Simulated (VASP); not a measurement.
VASP runs on AuZn (CsCl type) share one base input (PBE GGA, plane waves, VASP's PBE PAW potentials (set 64)) and change the settings named in each case.

File KPOINTS:
```
Regular mesh
0
Gamma
10 11 10
```

### POSCAR
```
AuZn
1
    3.1545170000     0.0000000000     0.0000000000
    0.0000000000     3.0999130000     0.0000000000
    0.0000000000     0.0000000000     3.1546490000
Zn Au
1 1
Direct
  0.5000000000   0.5000000000   0.5000000000
  0.0200470000   0.0000000000   0.0000000000
```

### INCAR
```
# general
SYSTEM  = AuZn
PREC    = Accurate
ENCUT   = 400
LREAL   = F
LASPH   = T

# electronic loop
EDIFF   = 1E-6
NELM    = 100
ALGO    = Normal
LMAXMIX = 6

# smearing
ISMEAR  = 1
SIGMA   = 0.1

# functional
GGA     = PE

# ions
ISIF    = 2

# output
LWAVE   = F
LCHARG  = F
```

POTCAR, in this order: Zn Au (PBE.64 set). Program: vasp_std.

```tsv
change	E(σ→0) (eV/atom)	pressure (GPa)	largest force (eV/Å)	−TS (eV)
base run	-2.3559	6.24	0.261	-0.0001
LDAU = .TRUE., LDAUJ = 0 0, LDAUL = 2 -1, LDAUTYPE = 2, LDAUU = 1.0 0	-2.3057	5.78	0.255	-0.0001
LDAU = .TRUE., LDAUJ = 0 0, LDAUL = 2 -1, LDAUTYPE = 2, LDAUU = 2.0 0	-2.2599	5.36	0.248	-0.0001
LDAU = .TRUE., LDAUJ = 0 0, LDAUL = 2 -1, LDAUTYPE = 2, LDAUU = 3.0 0	-2.2184	4.81	0.241	-0.0001
LDAU = .TRUE., LDAUJ = 0 0, LDAUL = 2 -1, LDAUTYPE = 2, LDAUU = 4.0 0	-2.1811	4.22	0.234	0.0000
LDAU = .TRUE., LDAUJ = 0 0, LDAUL = 2 -1, LDAUTYPE = 2, LDAUU = 5.0 0	-2.1482	3.59	0.226	0.0000
LDAU = .TRUE., LDAUJ = 0 0, LDAUL = 2 -1, LDAUTYPE = 2, LDAUU = 6.0 0	-2.1197	2.91	0.218	0.0000
LDAU = .TRUE., LDAUJ = 0 0, LDAUL = 2 -1, LDAUTYPE = 2, LDAUU = 8.0 0	-2.0762	…	…	0.0000
LDAU = .TRUE., LDAUJ = 0 0, LDAUL = 2 -1, LDAUTYPE = 2, LDAUU = 5.0 0, LMAXMIX = 2	-2.1482	3.59	0.226	0.0000
```

### Question
Fill in the missing entries.

### Answer

- LDAU = .TRUE., LDAUJ = 0 0, LDAUL = 2 -1, LDAUTYPE = 2, LDAUU = 8.0 0, pressure (GPa): 1.38
- LDAU = .TRUE., LDAUJ = 0 0, LDAUL = 2 -1, LDAUTYPE = 2, LDAUU = 8.0 0, largest force (eV/Å): 0.200

Energies of different potentials or functionals have different zeros. Unless said otherwise, spin-orbit coupling is left out, though it shifts the bands of the heavy elements here.

Left out are runs that ran out of time, are held back, or changed the cell or the kind of run, fixed moments of cells without a moment, rows past the twelfth, gaps on odd meshes, pressures of charged cells and columns that move by less than the noise.

The compound is AuZn in the CsCl type structure. The cell was not relaxed at this level, it is distorted from the ideal structure. The electron count is odd and the run is not spin-polarised, which forces a metal.
